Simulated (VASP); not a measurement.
# FePb with LDA: from relaxation to properties, part 3 of 5

Aim: relax FePb, then compute properties on the relaxed cell. The cell is invented: it takes the structure of a Materials Project entry for MgZr (space group 221 there), with all of its atoms replaced by other elements, volume scaled by an estimate. It may not be a known or stable phase.

VASP 6.6.1, plane waves and PAW; the level of theory is named at each step.

Still holding for the runs below: The cell holds one magnetic atom, so no antiferromagnetic order fits into it.

So far, moment of the cell, from the last line of the log (μB): step 2 (rough relaxation of the start cell) 2.24; step 3 (relaxing cell and atoms (LDA)) 1.77.

**6. Band structure (LDA)**

This step: LDA, spin-polarised from a ferromagnetic start; plane waves and PAW (Pb_d, Fe); invented cell (VASP 6.6.1).

Levels along the symmetry lines show where the bands peak and cross; KPOINTS_OPT computes them in the converged potential.

INCAR

```
SYSTEM = FePb
PREC = Accurate
ENCUT = 400
EDIFF = 1E-06
NELM = 100
ISMEAR = 1
SIGMA = 0.2
LREAL = .FALSE.
ALGO = Normal
GGA = CA
NBANDS = 24
ISPIN = 2
MAGMOM = -0.067 1.868
LMAXMIX = 4
LORBIT = 11
LWAVE = .FALSE.
LCHARG = .FALSE.
```

POSCAR

```
FePb
1.0
    3.2300018626      0.0000000000      0.0000000000
    0.0000000000      3.2300018626      0.0000000000
    0.0000000000      0.0000000000      3.2300018626
Pb Fe
1 1
Direct
    0.5000000000      0.5000000000      0.5000000000
    0.0000000000      0.0000000000      0.0000000000
```

KPOINTS

```
Automatic mesh
0
Gamma
7 7 7
0 0 0
```

KPOINTS_OPT

```
Line mode
16
Line-mode
Reciprocal
  0.00000000   0.00000000   0.00000000 GAMMA
  0.00000000   0.50000000   0.00000000 X

  0.00000000   0.50000000   0.00000000 X
  0.50000000   0.50000000   0.00000000 M

  0.50000000   0.50000000   0.00000000 M
  0.00000000   0.00000000   0.00000000 GAMMA

  0.00000000   0.00000000   0.00000000 GAMMA
  0.50000000   0.50000000   0.50000000 R

  0.50000000   0.50000000   0.50000000 R
  0.00000000   0.50000000   0.00000000 X

  0.50000000   0.50000000   0.00000000 M
  0.50000000   0.50000000   0.50000000 R
```

The projector-augmented-wave data sets are Pb_d and Fe (LDA family, release 64).

The run is started by

```bash
> mpirun -np 1 vasp_std
```

Output:

```text
[... set-up lines as in an earlier step ...]
 entering main loop
       N       E                     dE             d eps       ncg     rms          rms(c)
DAV:   1     0.169830578275E+03    0.16983E+03   -0.84645E+03  2088   0.985E+02
DAV:   2    -0.152988597223E+01   -0.17136E+03   -0.16189E+03  1968   0.269E+02
DAV:   3    -0.126312293430E+02   -0.11101E+02   -0.10961E+02  2392   0.799E+01
DAV:   4    -0.128707190052E+02   -0.23949E+00   -0.23926E+00  2184   0.121E+01
DAV:   5    -0.128790113558E+02   -0.82924E-02   -0.82920E-02  2560   0.216E+00    0.865E+00
DAV:   6    -0.143510550858E+02   -0.14720E+01   -0.19953E+01  2248   0.377E+01    0.149E+01
DAV:   7    -0.121217488210E+02    0.22293E+01   -0.75037E+00  2240   0.281E+01    0.192E+00
DAV:   8    -0.121158863916E+02    0.58624E-02   -0.10656E-01  2512   0.243E+00    0.123E+00
DAV:   9    -0.121137305233E+02    0.21559E-02   -0.13882E-02  2872   0.944E-01    0.615E-01
DAV:  10    -0.121135672588E+02    0.16326E-03   -0.35496E-03  2896   0.489E-01    0.235E-01
DAV:  11    -0.121133450590E+02    0.22220E-03   -0.70902E-04  2872   0.267E-01    0.103E-01
DAV:  12    -0.121132738007E+02    0.71258E-04   -0.10036E-04  3208   0.813E-02    0.411E-02
DAV:  13    -0.121132692579E+02    0.45428E-05   -0.13614E-05  2608   0.257E-02    0.600E-03
DAV:  14    -0.121132691792E+02    0.78664E-07   -0.98547E-07  1360   0.767E-03
   1 F= -.12113269E+02 E0= -.12111872E+02  d E =-.419134E-02  mag=     1.7723
 Start KPOINTS_OPT (optional k-point list driver)
k-point batch [1-20\96]
       N       E                     dE             ncg
DAV:   1     0.361249991332E+04   -0.33357E+04     2080
DAV:   2     0.692765315251E+02   -0.35432E+04     1936
DAV:   3    -0.166516049272E+03   -0.23579E+03     2504
DAV:   4    -0.171516666603E+03   -0.50006E+01     2080
DAV:   5    -0.171687312649E+03   -0.17065E+00     2768
DAV:   6    -0.171694923525E+03   -0.76109E-02     2472
DAV:   7    -0.171695075165E+03   -0.15164E-03     2840
DAV:   8    -0.171695077715E+03   -0.25495E-05     1704
DAV:   9    -0.171695077853E+03   -0.13804E-06     1744
[...]
k-point batch [81-96\96]
       N       E                     dE             ncg
DAV:   1     0.519887366755E+04   -0.11180E+05     1680
DAV:   2     0.252230022209E+04   -0.26766E+04     1536
DAV:   3     0.234532865005E+04   -0.17697E+03     2024
DAV:   4     0.234156950336E+04   -0.37591E+01     1832
DAV:   5     0.234143425906E+04   -0.13524E+00     2056
DAV:   6     0.234142759817E+04   -0.66609E-02     2128
DAV:   7     0.234142753673E+04   -0.61443E-04     2096
DAV:   8     0.234142753576E+04   -0.96530E-06     1336
```

Run time: 2 min. Hardware: 1 MPI rank of AMD EPYC 7R43, shared host; peak memory 0.12 GiB.

OUTCAR, selected parts (step 6):

```text
   k-points           NKPTS =     20   k-points in BZ     NKDIM =     20   number of bands    NBANDS=     24

   NELECT =      22.0000    total number of electrons

 E-fermi :   9.1402

 spin component 1
 k-point     1 :       0.0000    0.0000    0.0000
  band No.  band energies     occupation
    ...
      7       6.7227      1.00000
      8       6.7227      1.00000
      9       7.8837      1.00000
     10       7.8837      1.00000
     11       7.8837      1.00000
     12      11.9071     -0.00000
     13      11.9071     -0.00000
     14      11.9071     -0.00000
     15      15.4381      0.00000
     16      18.6321      0.00000
    ...

 k-point     2 :       0.1429    0.0000    0.0000
  band No.  band energies     occupation
    ...
      7       6.5681      1.00000
      8       6.7145      1.00000
      9       7.6612      1.00000
     10       7.6612      1.00000
     11       7.8674      1.00000
     12       9.9058     -0.00000
     13      12.5360     -0.00000
     14      12.5360     -0.00000
     15      16.4563      0.00000
     16      18.7226      0.00000
    ...

  Total       -0.0133809     -0.0133809     -0.0133809      0.0000000      0.0000000     -0.0000000
  in kB       -0.6361897     -0.6361897     -0.6361897      0.0000000      0.0000000     -0.0000000
  external PRESSURE =      -0.6361897 kB  Pullay stress =       0.0000000 kB

  FREE ENERGIE OF THE ION-ELECTRON SYSTEM (eV)
  ---------------------------------------------------
  free  energy   TOTEN  =       -12.1132691792 eV

  energy  without entropy=      -12.1090778391  energy(sigma->0) =      -12.11187207

[... 10 parts as in an earlier step ...]

[... 13 further parts left out ...]
```

Spin-orbit coupling is off here; with elements this heavy it splits and shifts levels by tenths of an eV or more.

This step gave:

```
bands    : 24
pressure : -0.06362 GPa
```

Spin up. The electronic bands at the labelled points (eV, zero at the Fermi level; # counts the bands kept):

```csv
point,#4,#5,#6,#7,#8,#9,#10,#11
Γ,-1.26,-1.26,-1.26,2.77,2.77,2.77,6.30,9.49
0.53 of the way,-1.82,-1.82,-1.30,-0.65,4.72,4.72,7.80,9.82
X,-2.14,-2.14,-1.34,-0.76,7.47,7.47,8.82,9.99
0.53 of the way,-2.19,-1.80,-1.45,-0.79,1.72,4.16,7.95,10.14
M,-2.36,-1.52,-1.52,-0.93,-0.14,1.72,8.47,10.38
0.53 of the way,-2.07,-1.76,-1.39,0.32,0.59,5.40,8.63,9.03
Γ,-1.26,-1.26,-1.26,2.77,2.77,2.77,6.30,9.49
0.47 of the way,-2.24,-1.75,-1.75,0.57,1.55,1.55,8.69,9.45
R,-4.11,-0.90,-0.90,2.62,2.62,2.62,3.12,3.12
0.47 of the way,-1.75,-1.50,-1.02,-0.57,0.95,3.66,4.70,5.20
X,-2.14,-2.14,-1.34,-0.76,7.47,7.47,8.82,9.99
jump to M,-2.36,-1.52,-1.52,-0.93,-0.14,1.72,8.47,10.38
0.53 of the way,-1.62,-1.24,-0.91,-0.13,-0.13,1.97,4.15,6.85
R,-4.11,-0.90,-0.90,2.62,2.62,2.62,3.12,3.12
```

Of the projections kept (Pb, Fe), the largest for each band there; the rest of the weight can lie on other orbitals:

```csv
point,#4,#5,#6,#7,#8,#9,#10,#11
Γ,Fe 0.99,Fe 0.99,Fe 0.99,Pb 0.69,Pb 0.69,Pb 0.69,Fe 0.54,Fe 0.53
X,Fe 0.94,Fe 0.94,Fe 1.00,Fe 0.98,Pb 0.72,Pb 0.72,Pb 0.51,Fe 0.68
M,Fe 0.95,Fe 0.98,Fe 0.98,Fe 1.00,Fe 0.85,Fe 0.87,Pb 1.00,Fe 0.56
Γ,Fe 0.99,Fe 0.99,Fe 0.99,Pb 0.69,Pb 0.69,Pb 0.69,Fe 0.54,Fe 0.53
R,Fe 0.70,Fe 1.00,Fe 1.00,Fe 0.65,Fe 0.65,Fe 0.65,Fe 0.68,Fe 0.68
X,Fe 0.94,Fe 0.94,Fe 1.00,Fe 0.98,Pb 0.71,Pb 0.71,Pb 0.51,Fe 0.68
```

Spin down. The electronic bands at the labelled points (eV, zero at the Fermi level; # counts the bands kept):

```csv
point,#2,#3,#4,#5,#6,#7,#8,#9
Γ,-1.08,-1.08,0.32,0.32,0.32,2.84,2.84,2.84
0.53 of the way,-3.36,-1.09,-0.47,-0.47,0.26,0.63,5.00,5.00
X,-6.59,-1.11,-0.86,-0.86,0.22,0.89,7.83,7.83
0.53 of the way,-5.40,-1.84,-0.85,-0.41,0.08,0.87,2.57,4.62
M,-3.78,-3.78,-1.25,-0.03,-0.03,0.80,1.33,2.56
0.53 of the way,-2.46,-2.14,-0.69,-0.38,0.15,1.32,1.61,5.66
Γ,-1.08,-1.08,0.32,0.32,0.32,2.84,2.84,2.84
0.47 of the way,-2.00,-2.00,-1.46,-0.28,-0.28,1.47,2.43,2.43
R,-3.51,-3.51,-3.51,0.83,0.83,3.30,3.30,3.30
0.47 of the way,-4.51,-2.18,-0.32,-0.10,0.25,1.01,1.17,4.38
X,-6.59,-1.11,-0.86,-0.86,0.22,0.89,7.83,7.83
jump to M,-3.78,-3.78,-1.25,-0.03,-0.03,0.80,1.33,2.56
0.53 of the way,-3.60,-3.60,-0.29,-0.28,0.82,0.91,0.91,2.62
R,-3.51,-3.51,-3.51,0.83,0.83,3.30,3.30,3.30
```

Of the projections kept (Pb, Fe), the largest for each band there; the rest of the weight can lie on other orbitals:

```csv
point,#2,#3,#4,#5,#6,#7,#8,#9
Γ,Fe 0.96,Fe 0.96,Fe 0.99,Fe 0.99,Fe 0.99,Pb 0.71,Pb 0.71,Pb 0.71
X,Pb 0.50,Fe 1.00,Fe 0.91,Fe 0.91,Fe 1.00,Fe 0.99,Pb 0.67,Pb 0.67
M,Pb 0.70,Pb 0.70,Fe 0.92,Fe 0.97,Fe 0.97,Fe 1.00,Fe 0.88,Fe 0.90
Γ,Fe 0.96,Fe 0.96,Fe 0.99,Fe 0.99,Fe 0.99,Pb 0.71,Pb 0.71,Pb 0.71
R,Fe 0.59,Fe 0.59,Fe 0.59,Fe 1.00,Fe 1.00,Fe 0.67,Fe 0.67,Fe 0.67
X,Pb 0.50,Fe 1.00,Fe 0.91,Fe 0.91,Fe 1.00,Fe 0.99,Pb 0.67,Pb 0.67
```

There is no gap at this level.

**7. Total and projected DOS (LDA)**

Here the states are counted by energy and projected on the atoms. The mesh is finer than in the run before.

Changes to INCAR since step 6:

```diff
@@ -5,3 +5,3 @@
 NELM = 100
-ISMEAR = 1
+ISMEAR = -5
 SIGMA = 0.2
@@ -17 +17,2 @@
 LCHARG = .FALSE.
+NEDOS = 2001
```

POSCAR is that of step 6.

KPOINTS

```
Automatic mesh
0
Gamma
10 10 10
0 0 0
```

The run is started by

```bash
> mpirun -np 1 vasp_std
```

Output:

```text
[... set-up lines as in an earlier step ...]
 entering main loop
       N       E                     dE             d eps       ncg     rms          rms(c)
DAV:   1     0.166169704224E+03    0.16617E+03   -0.86954E+03  5832   0.100E+03
DAV:   2    -0.150763613183E+01   -0.16768E+03   -0.15847E+03  5528   0.266E+02
DAV:   3    -0.126278758148E+02   -0.11120E+02   -0.10945E+02  6776   0.797E+01
DAV:   4    -0.128653175125E+02   -0.23744E+00   -0.23725E+00  6128   0.120E+01
DAV:   5    -0.128736350998E+02   -0.83176E-02   -0.83119E-02  7224   0.216E+00    0.877E+00
DAV:   6    -0.143836041783E+02   -0.15100E+01   -0.20076E+01  6328   0.379E+01    0.152E+01
DAV:   7    -0.121157639437E+02    0.22678E+01   -0.77944E+00  6272   0.283E+01    0.178E+00
DAV:   8    -0.121081589868E+02    0.76050E-02   -0.10414E-01  6936   0.239E+00    0.122E+00
DAV:   9    -0.121051219053E+02    0.30371E-02   -0.11407E-02  8224   0.915E-01    0.573E-01
DAV:  10    -0.121049354434E+02    0.18646E-03   -0.30823E-03  8272   0.454E-01    0.267E-01
DAV:  11    -0.121051274408E+02   -0.19200E-03   -0.15861E-03  8176   0.399E-01    0.127E-01
DAV:  12    -0.121050904246E+02    0.37016E-04   -0.16497E-04  8904   0.970E-02    0.395E-02
DAV:  13    -0.121050802940E+02    0.10131E-04   -0.22966E-05  8296   0.350E-02    0.112E-02
DAV:  14    -0.121050804051E+02   -0.11113E-06   -0.10263E-06  4624   0.681E-03
   1 F= -.12105080E+02 E0= -.12105080E+02  d E =0.000000E+00  mag=     1.7769
 -----------------------------------------------------------------------------
|                                                                             |
|           W    W    AA    RRRRR   N    N  II  N    N   GGGG   !!!           |
|           W    W   A  A   R    R  NN   N  II  NN   N  G    G  !!!           |
|           W    W  A    A  R    R  N N  N  II  N N  N  G       !!!           |
|           W WW W  AAAAAA  RRRRR   N  N N  II  N  N N  G  GGG   !            |
|           WW  WW  A    A  R   R   N   NN  II  N   NN  G    G                |
|           W    W  A    A  R    R  N    N  II  N    N   GGGG   !!!           |
|                                                                             |
|     Tetrahedron method does not include variations of the Fermi             |
|     occupations, so forces and stress will be inaccurate. We suggest        |
|     using a different smearing scheme ISMEAR = 1 or 2 for metals in         |
|     relaxations.                                                            |
|                                                                             |
 -----------------------------------------------------------------------------
```

Run time: 94 s. Hardware: 1 MPI rank; peak memory 0.13 GiB.

OUTCAR, selected parts (step 7):

```text
   k-points           NKPTS =     56   k-points in BZ     NKDIM =     56   number of bands    NBANDS=     24

   NELECT =      22.0000    total number of electrons

 E-fermi :   9.1826

 spin component 1
 k-point     1 :       0.0000    0.0000    0.0000
  band No.  band energies     occupation
    ...
      7       6.7289      1.00000
      8       6.7289      1.00000
      9       7.8973      1.00000
     10       7.8973      1.00000
     11       7.8973      1.00000
     12      11.9035      0.00000
     13      11.9035      0.00000
     14      11.9035      0.00000
     15      15.4366      0.00000
     16      18.6303      0.00000
    ...

 k-point     2 :       0.1000    0.0000    0.0000
  band No.  band energies     occupation
    ...
      7       6.6742      1.00000
      8       6.7247      1.00000
      9       7.7783      1.00000
     10       7.7783      1.00000
     11       7.8890      1.00000
     12      10.6889     -0.01542
     13      12.2222      0.00000
     14      12.2222      0.00000
     15      16.1542      0.00000
     16      18.6741      0.00000
    ...

  Total       -0.0660477     -0.0660477     -0.0660477      0.0000000     -0.0000000      0.0000000
  in kB       -3.1402188     -3.1402188     -3.1402188      0.0000000     -0.0000000      0.0000000
  external PRESSURE =      -3.1402188 kB  Pullay stress =       0.0000000 kB

  FREE ENERGIE OF THE ION-ELECTRON SYSTEM (eV)
  ---------------------------------------------------
  free  energy   TOTEN  =       -12.1050804051 eV

  energy  without entropy=      -12.1050804051  energy(sigma->0) =      -12.10508041

 magnetization (x)
# of ion       s       p       d       tot
------------------------------------------
    1        0.006  -0.067  -0.001  -0.061
    2        0.011  -0.000   1.853   1.863
--------------------------------------------------
tot          0.017  -0.067   1.852   1.802

[... 7 parts as in an earlier step ...]

[... 15 further parts left out ...]
```

With tetrahedra the forces and stress of a metal are not exact derivatives of the energy.

Numbers from this step:

```
irreducible k-points                              : 56
Fermi energy                                      : 9.183 eV
pressure                                          : -0.3140 GPa
moment of the cell, from the last line of the log : 1.777 μB
DOS at the Fermi level                            : 6.528 states/eV/cell
```

The density of states has structure finer than the step of the table below, so its rows give means over 1 eV, whole bins alone (the curve runs from -12.0 to 7.99 eV). Peaks (eV: height): total up -2.5: 2.66, -2.1: 3.84, -1.5: 5.95, -0.8: 3.66; total down -1.1: 1.52, -0.7: 3.83, 0.0: 5.71, 0.9: 4.65; Fe d up -2.5: 2.15, -2.1: 3.17, -1.5: 5.42, -0.8: 3.23; Fe d down -1.1: 1.14, -0.7: 2.90, 0.0: 5.04, 0.9: 4.08.

States under -12.0 eV and over 8.0 eV are left out. Table of density of states by energy, zero at the Fermi level; means over each step; values in states/eV/cell:

```csv
energy (eV),total up,total down,Fe d up,Fe d down
-11,0.162,0.162,0.00120,9.8e-4
-10,0.276,0.274,0.00563,0.00439
-9,0.251,0.246,0.0135,0.0103
-8,0.145,0.150,0.0136,0.0107
-7,0.0472,0.0470,0.00545,0.00401
-6,0.111,0.0894,0.00989,0.00528
-5,0.247,0.197,0.0355,0.0155
-4,0.657,0.455,0.203,0.0689
-3,0.838,0.507,0.482,0.139
-2,2.13,0.500,1.79,0.225
-1,1.60,1.50,1.38,1.08
0,0.600,1.72,0.345,1.46
1,0.414,1.17,0.157,0.922
2,0.315,0.495,0.0773,0.264
3,0.444,0.433,0.0874,0.139
4,0.442,0.473,0.0739,0.128
5,0.423,0.466,0.0584,0.101
6,0.391,0.423,0.0464,0.0709
7,0.395,0.408,0.0403,0.0549
```

The finer mesh and the other smearing move the Fermi level by +0.04 eV from the 7×7×7 run, a small shift, which tests the Fermi level alone.

(Part 3 of 5 ends here.)

[Lines on the potential files, build, host, timing and source positions are cut from VASP's logs without a mark.]

[Logs are printed without paths, hosts, clocks, repeated set-up lines and the standing remarks that a program may print on its own settings, such as how far it seeks lower states.]

[Hosts, paths, dates, database ids (printed as entryN), source tags and the programs' standing remarks are cut or masked in the printed files.]

[A measured line is paired with the nearest computed mode of its activity, which favours agreement.]

[In band tables of VASP the shares of atoms and orbitals are scaled to a sum of 1 inside the atoms' spheres.]
